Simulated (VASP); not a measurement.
Output of a VASP run:

### OUTCAR
```
 ion  position               nearest neighbor table
   1  0.000  0.000  0.000-   7 2.62   4 2.62   6 2.62   5 2.62
   2  0.250  0.750  0.500-   6 2.39   5 2.39   7 2.39   4 2.39
   3  0.500  0.500  0.000-   7 2.39   5 2.39   6 2.39   4 2.39
   4  0.865  0.400  0.990-   3 2.39   2 2.39   1 2.62
   5  0.600  0.589  0.465-   3 2.39   2 2.39   1 2.62
   6  0.411  0.875  0.010-   3 2.39   2 2.39   1 2.62
   7  0.125  0.135  0.535-   3 2.39   2 2.39   1 2.62
  LATTYP: Found a body centered tetragonal cell.
 ALAT       =     5.7129060000
 C/A-ratio  =     1.8692266248
 Subroutine PRICEL returns:
 Original cell was already a primitive cell.
 Subroutine GETGRP returns: Found  4 space group operations
The static configuration has the point symmetry S_4 .
The dynamic configuration has the point symmetry S_4 .
The overall configuration has the point symmetry S_4 .
 Subroutine INISYM returns: Found  4 space group operations
 Subroutine IBZKPT returns following result:
 Found      8 irreducible k-points:

 Following reciprocal coordinates:
            Coordinates               Weight
  0.000000  0.000000  0.000000      1.000000
  0.333333  0.000000 -0.000000      4.000000
 -0.333333 -0.000000  0.000000      4.000000
  0.333333  0.333333 -0.000000      4.000000
 -0.333333 -0.333333  0.000000      4.000000
 -0.333333  0.333333  0.000000      4.000000
 -0.333333  0.333333  0.333333      4.000000
 -0.333333 -0.333333  0.333333      2.000000
   k-points           NKPTS =      8   k-points in BZ     NKDIM =      8   number of bands    NBANDS=     74
   number of dos      NEDOS =    301   number of ions     NIONS =      7
   total plane-waves  NPLWV =  64000
   dimension x,y,z NGX =    40 NGY =   40 NGZ =   40
   dimension x,y,z NGXF=    80 NGYF=   80 NGZF=   80
   ions per type =               1   2   4
   PREC   = accura    normal or accurate (medium, high low for compatibility)
   ISTART =      0    job   : 0-new  1-cont  2-samecut
   ICHARG =      2    charge: 1-file 2-atom 10-const
   ISPIN  =      1    spin polarized calculation?
   LNONCOLLINEAR =      T non collinear calculations
   LSORBIT =      T    spin-orbit coupling
   INIWAV =      1    electr: 0-lowe 1-rand  2-diag
   ENCUT  =  300.0 eV  22.05 Ry    4.70 a.u.   9.46  9.46  9.46*2*pi/ulx,y,z
   NELM   =    100;   NELMIN=  2; NELMDL= -5     # of ELM steps
   EDIFF  = 0.1E-05   stopping-criterion for ELM
   LREAL  =      F    real-space projection
   NLSPLINE    = F    spline interpolate recip. space projectors
   LMAXMIX     =    4 max onsite mixed and CHGCAR
   VOSKOWN=      0    Vosko Wilk Nusair interpolation
   EDIFFG = 0.1E-04   stopping-criterion for IOM
   NSW    =      0    number of steps for IOM
   NBLOCK =      1;   KBLOCK =      1    inner block; outer block
   IBRION =     -1    ionic relax: 0-MD 1-quasi-New 2-CG
   NFREE  =      0    steps in history (QN), initial steepest desc. (CG)
   ISIF   =      2    stress and relaxation
   ISYM   =      2    0-nonsym 1-usesym 2-fastsym
   TEIN   =    0.0    initial temperature
   TEBEG  =    0.0;   TEEND  =   0.0 temperature during run
   SMASS  =  -3.00    Nose mass-parameter (am)
   PSTRESS=    0.0 pullay stress
   NELECT =      62.0000    total number of electrons
   EFERMI =   0.00;   METHOD = LEGACY
   ISMEAR =     0;   SIGMA  =   0.01  broadening in eV -4-tet -1-fermi 0-gaus
   IALGO  =     38    algorithm
   LDIAG  =      T    sub-space diagonalisation (order eigenvalues)
   IMIX   =      4    mixing-type and parameters
     AMIX     =   0.40;   BMIX     =  1.00
     AMIX_MAG =   1.60;   BMIX_MAG =  1.00
     AMIN     =   0.10
   GGA     = PS    functional components
   VOSKOWN =     0    Vosko Wilk Nusair interpolation
   LHFCALC =     F    Hartree Fock is set to
   LHFONE  =     F    Hartree Fock one center treatment
   AEXX    =    0.0000 exact exchange contribution
   IVDW    =     0    specifies the selected vdW correction
   LEPSILON=     F    determine dielectric tensor
   LRPA    =     F    only Hartree local field effects (RPA)
  energy-cutoff  :      300.00
...
```

OSZICAR:
```
       N       E                     dE             d eps       ncg     rms          rms(c)
DAV:   1     0.534536825169E+03    0.53454E+03   -0.19566E+04  1264   0.145E+03
DAV:   2     0.607027278166E+02   -0.47383E+03   -0.45679E+03  1376   0.455E+02
DAV:   3    -0.223494815776E+02   -0.83052E+02   -0.80132E+02  1360   0.152E+02
DAV:   4    -0.283031476293E+02   -0.59537E+01   -0.59052E+01  1558   0.446E+01
DAV:   5    -0.284393938799E+02   -0.13625E+00   -0.13557E+00  1424   0.658E+00    0.929E+00
DAV:   6    -0.275362369784E+02    0.90316E+00   -0.16033E+00  1648   0.238E+01    0.698E+00
DAV:   7    -0.274644564889E+02    0.71780E-01   -0.12390E+00  1478   0.688E+00    0.279E+00
DAV:   8    -0.274598251311E+02    0.46314E-02   -0.23904E-01  1394   0.584E+00    0.123E+00
DAV:   9    -0.274591866445E+02    0.63849E-03   -0.13091E-02  1460   0.111E+00    0.409E-01
DAV:  10    -0.274590617453E+02    0.12490E-03   -0.90325E-03  1574   0.133E+00    0.104E-01
DAV:  11    -0.274588492890E+02    0.21246E-03   -0.25681E-03  1398   0.613E-01    0.587E-02
DAV:  12    -0.274589148901E+02   -0.65601E-04   -0.67725E-04  1504   0.296E-01    0.266E-02
DAV:  13    -0.274589144138E+02    0.47631E-06   -0.91330E-05  1406   0.150E-01    0.247E-02
DAV:  14    -0.274589105235E+02    0.38903E-05   -0.30516E-05  1432   0.713E-02    0.170E-02
DAV:  15    -0.274589106810E+02   -0.15748E-06   -0.10193E-05  1612   0.810E-02    0.356E-03
DAV:  16    -0.274589110388E+02   -0.35784E-06   -0.38106E-06  1184   0.123E-02
   1 F= -.27458911E+02 E0= -.27458911E+02  d E =-.307539E-18  mag=     0.0000     0.0000     0.0000
```

File OUTCAR:
```
------------------------ aborting loop because EDIFF is reached ----------------------------------------
  FORCE on cell =-STRESS in cart. coord.  units (eV):
  Direction    XX          YY          ZZ          XY          YZ          ZX
  --------------------------------------------------------------------------------------
  Total        2.4537931      2.4537931      2.1990193      0.0000010      0.0000000      0.0000000
  in kB       22.5603237     22.5603237     20.2179176      0.0000088      0.0000000      0.0000000
  external PRESSURE =      21.7795217 kB  Pullay stress =       0.0000000 kB
  volume of cell :      174.26
      direct lattice vectors                 reciprocal lattice vectors
    -2.856453000  2.856453000  5.339358000     0.000000000  0.175042264  0.093644217
     2.856453000 -2.856453000  5.339358000     0.175042264  0.000000000  0.093644217
     2.856453000  2.856453000 -5.339358000     0.175042264  0.175042264  0.000000000
  FREE ENERGIE OF THE ION-ELECTRON SYSTEM (eV)
  ---------------------------------------------------
  free  energy   TOTEN  =       -27.4589110388 eV

  energy  without entropy=      -27.4589110388  energy(sigma->0) =      -27.45891104

 total charge

# of ion       s       p       d       tot
------------------------------------------
    1        0.455   0.338   9.518  10.311
    2        0.854   0.790  10.038  11.681
    3        0.856   0.791  10.037  11.684
    4        1.463   2.374   0.031   3.868
    5        1.463   2.374   0.031   3.868
    6        1.463   2.374   0.031   3.868
    7        1.463   2.374   0.031   3.868
--------------------------------------------------
tot          8.016  11.417  29.717  49.149

 magnetization (x)

# of ion       s       p       d       tot
------------------------------------------
    1        0.000   0.000   0.000   0.000
    2        0.000   0.000   0.000   0.000
    3        0.000   0.000   0.000   0.000
    4       -0.000  -0.000  -0.000  -0.000
    5       -0.000   0.000  -0.000  -0.000
    6        0.000   0.000   0.000   0.000
    7        0.000  -0.000   0.000   0.000
--------------------------------------------------
tot          0.000   0.000   0.000   0.000

 magnetization (y)

# of ion       s       p       d       tot
------------------------------------------
    1        0.000   0.000   0.000   0.000
    2        0.000   0.000  -0.000   0.000
    3       -0.000   0.000   0.000  -0.000
    4        0.000  -0.000   0.000   0.000
    5       -0.000  -0.000  -0.000  -0.000
    6       -0.000   0.000  -0.000  -0.000
    7        0.000   0.000   0.000   0.000
--------------------------------------------------
tot         -0.000   0.000  -0.000  -0.000

 magnetization (z)

# of ion       s       p       d       tot
------------------------------------------
    1        0.000  -0.000  -0.000  -0.000
    2        0.000  -0.000   0.000   0.000
    3       -0.000   0.000  -0.000  -0.000
    4       -0.000  -0.000   0.000  -0.000
    5       -0.000  -0.000   0.000  -0.000
    6       -0.000  -0.000   0.000  -0.000
...
```
(Selected blocks of OUTCAR.)

### POSCAR
```
Cd(GaSe2)2
1
   -2.8564530000     2.8564530000     5.3393580000
    2.8564530000    -2.8564530000     5.3393580000
    2.8564530000     2.8564530000    -5.3393580000
Cd Ga Se
1 2 4
Direct
  0.0000000000   0.0000000000   0.0000000000
  0.2500000000   0.7500000000   0.5000000000
  0.5000000000   0.5000000000   0.0000000000
  0.8651200000   0.4004300000   0.9896700000
  0.5995700000   0.5892400000   0.4646900000
  0.4107600000   0.8754500000   0.0103300000
  0.1245500000   0.1348800000   0.5353100000
```

**Question.** Write an INCAR and KPOINTS that could have produced this output.

**Answer.** This is not unique; one that fits is the input of the run itself, PBEsol GGA with spin-orbit coupling, plane waves, VASP's PBE PAW potentials (set 64).

### INCAR
```
! general
SYSTEM        = Cd(GaSe2)2
PREC          = Accurate
ENCUT         = 300
LREAL         = .FALSE.
LASPH         = .TRUE.

! electronic loop
EDIFF         = 1E-6
NELM          = 100
ALGO          = Normal
LMAXMIX       = 4

! smearing
ISMEAR        = 0
SIGMA         = 0.01

! functional
GGA           = PS
GGA_COMPAT    = .FALSE.

! spin
MAGMOM        = 21*0.0
LSORBIT       = .TRUE.
LNONCOLLINEAR = .TRUE.

! ions
ISIF          = 2

! output
LWAVE         = .FALSE.
LCHARG        = .FALSE.
LORBIT        = 11
```

**KPOINTS**
```
Automatic
0
Gamma
 3 3 3
0 0 0
```

POTCAR, in this order: Cd Ga_d Se (PBE.64 set). Program: vasp_ncl.

At this cut-off the stress carries a Pulay error, which pulls relaxed volumes low.

The structure comes from a computed database's CdGa2Se4 entry (I-4), with the cell scaled, so the pressure isn't that of the entry's own cell; how it stands against other phases isn't given here. The cell was not relaxed at this level. The k-mesh is coarse (spacing up to 0.52 per Å, 2π included), so the numbers may not be converged in it. The run is one of a series of settings (GGA_COMPAT = .FALSE., LNONCOLLINEAR = .TRUE., LSORBIT = .TRUE., MAGMOM = 0.0 0.0 0.0 0.0 0.0 0.0 0.0 0.0 0.0 0.0 0.0 0.0 0.0 0.0 0.0 0.0 0.0 0.0 0.0 0.0 0.0, program vasp_ncl against the base run), some of them coarse on purpose.
